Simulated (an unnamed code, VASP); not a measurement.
# Al27N26 (V_N): VASP beside the unnamed code, part 2 of 3

Wanted: the spread between two codes on one cell, functional and k mesh. Of the first pair: The structure shown is the start of the unnamed-code relaxation below; VASP solves that cell, so the two are compared at the walk's first step.

VASP 6.6.1 and the unnamed code.

So far: Set-up; the unnamed code: relaxation, r2SCAN.

## (3) VASP: single point, r2SCAN, start cell, pair 1

Level of this step: r2SCAN; plane waves and PAW (Al, N) (VASP).

The same cell, functional and mesh now go to VASP, with its own data sets.

Lines of VASP's logs that name or quote its potential files are left out.

The input, INCAR:

```
SYSTEM = Al27N26
PREC = Accurate
ENCUT = 580
EDIFF = 1E-06
NELM = 120
ISMEAR = 0
SIGMA = 0.01
LREAL = Auto
ALGO = Normal
METAGGA = R2SCAN
LASPH = .TRUE.
NELECT = 210
NBANDS = 144
LORBIT = 11
LWAVE = .FALSE.
LCHARG = .FALSE.
ISIF = 2
ISYM = 0
GGA_COMPAT = .FALSE.
EFERMI = MIDGAP
LMIXTAU = .TRUE.
NCORE = 2
```

The input, POSCAR:

```
Al27N26
1.0
    0.0000000000      6.5541898631      6.5541898631
    6.5541898631      0.0000000000      6.5541898631
    6.5541898631      6.5541898631      0.0000000000
Al N
27 26
Direct
    0.0061816946      0.0000265479      0.9974925963
    0.9941587746      0.0038952945      0.3324339919
    0.9984313088      0.0040181167      0.6611646276
    0.9977859201      0.3307874116      0.0065921954
    0.9991037794      0.3328493751      0.3287220915
    0.0016485638      0.3316478536      0.6718152956
    0.0032327413      0.6675981458      0.0022887649
    0.9975970333      0.6683601775      0.3386530672
    0.9951372327      0.6714333262      0.6642832434
    0.3371676815      0.9950759742      0.0035989192
    0.3305683151      0.9968677288      0.3328650139
    0.3275474231      0.0048660476      0.6676831296
    0.3301010568      0.3301050237      0.0060988468
    0.3276302708      0.3375367584      0.3322283982
    0.3379298657      0.3276471303      0.6686506787
    0.3336838031      0.6727411155      0.9962698670
    0.3371821760      0.6686353450      0.3337849598
    0.3316343508      0.6616716315      0.6680193268
    0.6623533329      0.9992764171      0.0061504932
    0.6627881692      0.0029233972      0.3379431396
    0.6680418315      0.0048782536      0.6609948888
    0.6692850820      0.3268494726      0.0009763983
    0.6704378561      0.3295552990      0.3294831314
    0.6696294419      0.3274265081      0.6703962796
    0.6631683840      0.6705261202      0.9958825575
    0.6642383103      0.6720816900      0.3348827309
    0.6681799874      0.6652014347      0.6718271201
    0.0896774449      0.0801951135      0.0805135358
    0.0813902269      0.0885136092      0.4117054978
    0.0769485643      0.0855415409      0.7507038403
    0.0800339952      0.4228226612      0.0835381659
    0.0896962878      0.4135360062      0.4162092580
    0.0805532051      0.4194706070      0.7546035595
    0.0854326792      0.7503851891      0.0770633763
    0.0864373037      0.7480595775      0.4207817530
    0.0855771669      0.7434465741      0.7528359878
    0.4126754117      0.0828981173      0.0815290694
    0.4140205055      0.0875829068      0.4118742448
    0.4199527413      0.0811921856      0.7540187427
    0.4152099736      0.4120878486      0.0892575608
    0.4100737171      0.4191106845      0.7517992464
    0.4136479194      0.7535059410      0.0873718968
    0.4107477135      0.7532573214      0.4158749681
    0.4205305396      0.7436606357      0.7513270294
    0.7460069211      0.0889780449      0.0803830849
    0.7547073099      0.0786393148      0.4193062846
    0.7559899245      0.0826588047      0.7493091599
    0.7449979482      0.4160707970      0.0832037233
    0.7565954914      0.4142520367      0.4143252723
    0.7556123035      0.4171594899      0.7489246730
    0.7524389136      0.7520475609      0.0767316038
    0.7564496305      0.7470776102      0.4139441421
    0.7548171633      0.7525457918      0.7454802351
```

The input, KPOINTS:

```
Points of the shifted mesh
1
Reciprocal
 0.2500000000  0.2500000000  0.2500000000 1
```

Potentials, in the order of the species: Al and N (PBE family, release 64).

The run is started by

```sh
$ mpirun -np 8 vasp_std
```

Numbers of over 12 decimals in the logs are rounded to 6 here.

The log of the run:

```text
[banner, memory and clock lines left out]
running    8 mpi-ranks, on    1 nodes
[...]
|                                                                             |
|               ----> ADVICE to this user running VASP <----                  |
|                                                                             |
|     You enforced a specific xc type in the INCAR file but a different       |
|     [... a line on the potential file left out ...]
|     I HOPE YOU KNOW WHAT YOU ARE DOING!                                     |
|                                                                             |

 LDA part: xc-table for (None), standard interpolation
 POSCAR, INCAR and KPOINTS ok, starting setup
[...]
entering main loop
       N       E                     dE             d eps       ncg     rms          rms(c)
DAV:   1     0.814043129070E+03    0.81404E+03   -0.10676E+05   288   0.148E+03
DAV:   2    -0.516788944959E+03   -0.13308E+04   -0.12687E+04   360   0.289E+02
DAV:   3    -0.622472739332E+03   -0.10568E+03   -0.10473E+03   352   0.890E+01
DAV:   4    -0.624093377215E+03   -0.16206E+01   -0.16164E+01   336   0.118E+01
DAV:   5    -0.624121572863E+03   -0.28196E-01   -0.28183E-01   360   0.148E+00BRMIX: very serious problems
 the old and the new charge density differ
 old charge density:   211.00000 new  210.00000
    0.459E+01
DAV:   6    -0.524253851583E+03    0.99868E+02   -0.22542E+02   336   0.335E+01    0.204E+01
DAV:   7    -0.504437514122E+03    0.19816E+02   -0.94936E+00   320   0.977E+00    0.117E+01
DAV:   8    -0.525612580598E+03   -0.21175E+02   -0.19792E+01   320   0.120E+01    0.723E+00
DAV:   9    -0.503870949827E+03    0.21742E+02   -0.11667E+01   304   0.103E+01    0.132E+00
[...]
DAV:  23    -0.508317863955E+03   -0.96304E-05   -0.41191E-06   272   0.777E-03    0.109E-02
DAV:  24    -0.508317867564E+03   -0.36086E-05   -0.48351E-07   176   0.312E-03    0.803E-03
DAV:  25    -0.508317867960E+03   -0.39664E-06   -0.15052E-06   176   0.430E-03
   1 F= -.50831787E+03 E0= -.50831787E+03  d E =0.000000E+00
```

Hardware: 8 MPI ranks of Intel Xeon 6975P-C (Granite Rapids), shared host.

Parts of OUTCAR (step 3):

```text
  Total       -9.1100601     -9.5329117     -8.6066742     -3.7090465      0.1335055     -1.1579913
  in kB      -25.9205837    -27.1237107    -24.4883146    -10.5532398      0.3798592     -3.2947982
  external PRESSURE =     -25.8442030 kB  Pullay stress =       0.0000000 kB

 POSITION                                       TOTAL-FORCE (eV/Angst)
 -----------------------------------------------------------------------------------
      6.53793      6.57827      0.04069         0.072811     -0.794498     -1.115039
      2.20437      8.69474      6.54144        -1.188288      1.352829      1.045045
      4.35973     10.87731      6.57024        -0.454475      1.142547     -0.445156
      2.21125      6.58288      8.70772        -0.233169     -0.260966      0.849140
      4.33607      8.70282      8.72987         0.560885      0.739568      0.870779
      6.57689      4.41401      2.18449        -0.258471     -0.661190      0.276919
      4.39057      0.03619      4.39675        -0.576219     -1.372696     -0.386132
      6.60016      8.75804     10.91900        -1.513581      0.039603      0.500845
      8.75454     10.87616     10.92302         0.064456      1.842684      0.220902
      6.54550      2.23345      8.73178         0.543993     -0.968248      0.197576
      8.71532      4.34827      8.70027         0.701974     -0.602591      0.650324
      4.40801      6.52293      2.17870        -0.862157      0.265222     -0.377788
      2.20354      2.20352      4.32712         0.098129     -0.585797      0.292319
      4.38977      4.32484      4.35963        -1.168043      0.102422     -0.381350
[...]
-----------------------------------------------------------------------------------
    total drift:                                0.018596      0.017818     -0.001453

  FREE ENERGIE OF THE ION-ELECTRON SYSTEM (eV)
  ---------------------------------------------------
  free  energy   TOTEN  =      -508.3178679602 eV

  energy  without entropy=     -508.3178679602  energy(sigma->0) =     -508.31786796

[... 2 further parts left out ...]
[key lines of the parts left out:]
E-fermi :   7.7617
```

The cell is charged against a uniform background.

The run ends at a pressure of -2.58 GPa, with forces up to 2.1 eV/Å.

## (4) Side by side

Known differences besides the potentials themselves: VASP keeps PBE cores, the unnamed code makes them for the functional; fixed occupations in the unnamed code, narrow Gaussian smearing in VASP; the cutoff is 500 eV in the unnamed code and 580 eV in VASP (PREC = Accurate, projectors in real space). Total energies have different zeros and are not compared.

Forces on 10 of the 53 atoms, those with the largest forces and the largest differences (eV/Å; atoms numbered as in POSCAR):

| atom | unnamed code x, y, z | VASP x, y, z |
| --- | --- | --- |
| Al2 | -1.182, 1.346, 1.039 | -1.188, 1.353, 1.045 |
| Al9 | 0.072, 1.831, 0.223 | 0.064, 1.843, 0.221 |
| Al14 | -1.150, 0.091, -0.379 | -1.168, 0.102, -0.381 |
| Al21 | 0.523, 1.581, -0.609 | 0.523, 1.586, -0.607 |
| N32 | 1.215, -0.565, -0.428 | 1.233, -0.580, -0.439 |
| N34 | 1.442, 1.185, 0.423 | 1.453, 1.192, 0.422 |
| N43 | -0.342, 1.472, 0.299 | -0.333, 1.494, 0.303 |
| N45 | -0.318, 1.797, -0.617 | -0.324, 1.810, -0.623 |
| N46 | 0.520, -1.678, -0.184 | 0.523, -1.690, -0.191 |
| N49 | 0.963, -1.169, -1.133 | 0.976, -1.173, -1.139 |

The forces differ by 6.9 meV/Å r.m.s., which is 0.9 % of the r.m.s. force of 0.770 eV/Å (both taken over all components). The cell carries a charge of +1 e against a uniform background, so its pressure also hangs on how the neutralising background is counted, and in a defect's cell a gap may be the spacing between its levels.

## (5) the unnamed code: relaxation, r2SCAN

This run makes the geometry at which the two programs are then compared.

The structure compared here is the end of the unnamed-code relaxation.

This is the run of step 2 again, met here at its other cell.

## (6) VASP: single point, r2SCAN, relaxed atoms in a fixed cell, pair 2

The same cell, functional and mesh now go to VASP, with its own data sets.

INCAR is that of step 3.

The input, POSCAR:

```
Al27N26
1.0
    0.0000000000      6.5541898500      6.5541898500
    6.5541898500      0.0000000000      6.5541898500
    6.5541898500      6.5541898500      0.0000000000
Al N
27 26
Direct
    0.9997416222      0.9998196633      0.9999025186
    0.0006706171      0.0007678661      0.3327642921
    0.9997395250      0.9998184578      0.6673264656
    0.0006706171      0.3326814368      0.0008507214
    0.0003584167      0.3329723524      0.3330552077
    0.9993046834      0.3324411497      0.6673953914
    0.9997395250      0.6672436103      0.9999013132
    0.9993046834      0.6673125362      0.3325240050
    0.9992066076      0.6675137663      0.6675966216
    0.3325796119      0.0007554873      0.0008383427
    0.3328543518      0.0004760113      0.3330351251
    0.3323915710      0.9993446066      0.6673793570
    0.3328543518      0.3329522698      0.0005588667
    0.3302300877      0.3302924165      0.3303752718
    0.3305533871      0.3305863834      0.6754586540
    0.3323915710      0.6672965017      0.9994274619
    0.3305533871      0.6753757986      0.3306692388
    0.3324739791      0.6673898962      0.6674727516
    0.6671324733      0.9998205248      0.9999033800
    0.6672362849      0.9993661142      0.3325304110
    0.6674618072      0.9992357991      0.6675951213
    0.6672362849      0.3324475557      0.9994489694
    0.6752208902      0.3306326801      0.3307155354
    0.6673152817      0.3325311008      0.6674776365
    0.6674618072      0.6675122660      0.9993186544
    0.6673152817      0.6673947812      0.3326139562
    0.6666408876      0.6666713352      0.6667541905
    0.0834548463      0.0835630609      0.0836459162
    0.0835080509      0.0836281339      0.4169833031
    0.0835404828      0.0835968006      0.7502587748
    0.0835080509      0.4169004478      0.0837109892
    0.0838797238      0.4171036398      0.4171864951
    0.0835613130      0.4173839093      0.7491576123
    0.0835404828      0.7501759194      0.0836796559
    0.0835613130      0.7490747570      0.4174667647
    0.0835441705      0.7501634305      0.7502462858
    0.4167979785      0.0836131992      0.0836960546
    0.4170313526      0.0839252286      0.4171824667
    0.4173030443      0.0836198064      0.7491539613
    0.4170313526      0.4170996113      0.0840080840
    0.4171006876      0.4171940360      0.7494795299
    0.4173030443      0.7490711060      0.0837026617
    0.4171006876      0.7493966745      0.4172768913
    0.4168986427      0.7501534123      0.7502362676
    0.7501059293      0.0835992929      0.0836821483
    0.7489463346      0.0836662523      0.4174799340
    0.7500753831      0.0836144303      0.7502544918
    0.7489463346      0.4173970786      0.0837491076
    0.7492740244      0.4172064160      0.4172892714
    0.7500979621      0.4169528690      0.7502457523
    0.7500753831      0.7501716364      0.0836972857
    0.7500979621      0.7501628969      0.4170357242
    0.7501412106      0.7502056573      0.7502885126
```

KPOINTS is that of step 3.

The run is started by

```sh
$ mpirun -np 8 vasp_std
```

The log of the run:

```text
[banner, memory and clock lines left out]
running    8 mpi-ranks, on    1 nodes
[...]
[... a notice as in an earlier step ...]

 LDA part: xc-table for (None), standard interpolation
 POSCAR, INCAR and KPOINTS ok, starting setup
[...]
entering main loop
       N       E                     dE             d eps       ncg     rms          rms(c)
DAV:   1     0.814051367565E+03    0.81405E+03   -0.10678E+05   288   0.148E+03
DAV:   2    -0.517356177455E+03   -0.13314E+04   -0.12681E+04   360   0.290E+02
DAV:   3    -0.623433129964E+03   -0.10608E+03   -0.10512E+03   352   0.889E+01
DAV:   4    -0.625066184249E+03   -0.16331E+01   -0.16286E+01   336   0.118E+01
DAV:   5    -0.625094397185E+03   -0.28213E-01   -0.28202E-01   352   0.149E+00BRMIX: very serious problems
 the old and the new charge density differ
 old charge density:   211.00000 new  210.00000
    0.458E+01
DAV:   6    -0.525752642076E+03    0.99342E+02   -0.22436E+02   336   0.333E+01    0.203E+01
DAV:   7    -0.506117605547E+03    0.19635E+02   -0.92560E+00   320   0.961E+00    0.117E+01
DAV:   8    -0.527411511236E+03   -0.21294E+02   -0.20490E+01   328   0.121E+01    0.735E+00
DAV:   9    -0.505400746937E+03    0.22011E+02   -0.12191E+01   304   0.104E+01    0.125E+00
[...]
DAV:  25    -0.509978298001E+03   -0.41018E-05   -0.20116E-06   200   0.589E-03    0.709E-03
DAV:  26    -0.509978304164E+03   -0.61630E-05   -0.36463E-06   272   0.773E-03    0.379E-03
DAV:  27    -0.509978304865E+03   -0.70061E-06   -0.21255E-07   168   0.202E-03
   1 F= -.50997830E+03 E0= -.50997830E+03  d E =0.000000E+00
```

OUTCAR, selected parts (step 6):

```text
  Total      -10.4604247    -10.4601287    -10.4607599     -1.7969075     -1.8220967     -1.7962875
  in kB      -29.7627360    -29.7618939    -29.7636898     -5.1126876     -5.1843576     -5.1109234
  external PRESSURE =     -29.7627732 kB  Pullay stress =       0.0000000 kB

 POSITION                                       TOTAL-FORCE (eV/Angst)
 -----------------------------------------------------------------------------------
     13.10656     13.10605     13.10550         0.002364      0.003501      0.004199
      2.18603      2.18540      0.00943        -0.002631     -0.005278      0.000302
     10.92678     10.92627     13.10548         0.006355      0.006273      0.000423
      2.18603      0.00997      2.18485        -0.002870     -0.000024     -0.004929
      4.36527      2.18526      2.18471        -0.004391      0.001273      0.001135
      6.55312     10.92387      8.72852         0.000010      0.002942     -0.003461
     10.92678     13.10603     10.92572         0.006480      0.000161      0.006176
      6.55312      8.72906     10.92333        -0.000217     -0.003400      0.003219
      8.75057     10.92454     10.92400         0.004966     -0.003502     -0.003520
      0.01045      2.18528      2.18474         0.000626     -0.003291     -0.003138
      2.18590      4.36437      2.18471         0.001273     -0.002330      0.001455
     10.92403      6.55269      8.72845         0.005508     -0.000410     -0.003599
      2.18590      2.18525      4.36382         0.001153      0.001369     -0.002162
      4.33014      4.32973      4.32919        -0.003279     -0.002024     -0.001443
[...]
-----------------------------------------------------------------------------------
    total drift:                                0.043528      0.050960      0.059443

  FREE ENERGIE OF THE ION-ELECTRON SYSTEM (eV)
  ---------------------------------------------------
  free  energy   TOTEN  =      -509.9783048650 eV

  energy  without entropy=     -509.9783048650  energy(sigma->0) =     -509.97830487

[... 2 further parts left out ...]
[key lines of the parts left out:]
E-fermi :   7.9975
```

The run ends at a pressure of -2.98 GPa, with forces up to 0.013 eV/Å.

## (7) Side by side

Compared:

| quantity | unnamed code | VASP | difference |
| --- | --- | --- | --- |
| gap on the k mesh (eV) | 4.098 | 4.104 | -0.006 |

The largest component of a force difference here is 12 meV/Å. A gap on the mesh is an upper bound, since the band edges may lie between its points. The cell carries a charge of +1 e against a uniform background, so its pressure also hangs on how the neutralising background is counted, and in a defect's cell a gap may be the spacing between its levels.

## (8) the unnamed code: relaxation, r2SCAN

The two programs are compared at the cell with which this relaxation starts, whose forces are those of its first step.

The structure compared here is the start of the unnamed-code relaxation; VASP solves that cell, so the two are compared at the walk's first step.

The input, input.yaml:

```yaml
crystal:
  lattice:
    - [0.0, 2.18472995, 2.18472995]
    - [2.18472995, 0.0, 2.18472995]
    - [2.18472995, 2.18472995, 0.0]
  atoms:
    - { symbol: Al, position: [0.0, 0.0, 0.0] }
    - { symbol: "N", position: [0.25, 0.25, 0.25] }
  supercell: [3, 3, 3]
  defects: [{ vacancy: 27 }]
total_charge: 3
basis:
  ecutwfc: 500
  xc_grid: 2
hamiltonian:
  xc: r2scan
  pseudopotentials: { kind: paw, paw: { folder: soft_1 } }
kpoints:
  mp_grid: { grid: [1, 1, 1], shift: [0.25, 0.25, 0.25] }
scf:
  occupations: { method: fixed }
  max_iter: 80
output:
  forces: true
  charged_corrections: { epsilon: 4.64, static_epsilon: 8.51 }
relax:
  f_tol: 0.02
  max_steps: 80
  random_displacement: { amplitude: 0.05, seed: 1739 }
checkpoint:
  write: "../qp3.relax.run"
  compress: false
  write_wavefunctions: true
  write_every: 100000
```

The run is started by

```sh
$ dft run input.yaml --threads 4 --pin off --max-ram 7536MiB --backend cpu --events-out ev --progress --plain --runs-dir out
```

The log of the run:

```text
[...]
Crystal: 53 atoms, lattice volume = 563.102 Å³
Basis set: ecut = 500 eV, 14331 PW (Γ), exchange–correlation on 144×144×144 points (8 copies of the dense FFT grid, shifted against one another)
Bands: 157, of which v1, the nominal top of the filled ones, is band 104 counted from 1 (103 counted from 0)
Symmetry: 1 space group operations
k-points: 1
[...]
SCF iter   1: F=—  HF=-24737.557520 eV  |F-HF|=—  |Δ(HF+E_count)|=         —  Δρ=1.51e-1  dr2=1.73e2  dr2_τ=1.63e1  ethr=3.10e-3  ⟨swp⟩=5.0  Hψ=503  notcnv=0  defer=50
[...]
- { symbol: Al, position: [-0.00162711, 0.668404, 0.330312] }
    - { symbol: N, position: [0.082871, 0.748344, 0.417387] }
[...]
- { symbol: Al, position: [0.669027, 0.330309, 0.668323] }
    - { symbol: N, position: [0.750302, 0.416565, 0.749629] }
    - { symbol: Al, position: [0.668919, 0.668299, -0.00237185] }
    - { symbol: N, position: [0.750208, 0.749548, 0.083132] }
    - { symbol: Al, position: [0.669002, 0.668376, 0.330247] }
    - { symbol: N, position: [0.750289, 0.749682, 0.416494] }
    - { symbol: Al, position: [0.666816, 0.666238, 0.666167] }
    - { symbol: N, position: [0.750232, 0.749638, 0.749563] }
```

It took 92 s on 4 threads of Intel Xeon Platinum 8259CL at 2.50GHz (Skylake/Cascade Lake), shared host; peak memory 1.2 GiB.

(Part 2 of 3 ends here.)

[Lines on the potential files, build, host, timing and source positions are cut from VASP's logs without a mark.]

[Logs are printed without paths, hosts, clocks, repeated set-up lines and the standing remarks that a program may print on its own settings, such as how far it seeks lower states.]

[Hosts, paths, dates, database ids (printed as entryN), source tags and the programs' standing remarks are cut or masked in the printed files.]

[VASP runs that did not converge can be left out without a line of their own.]
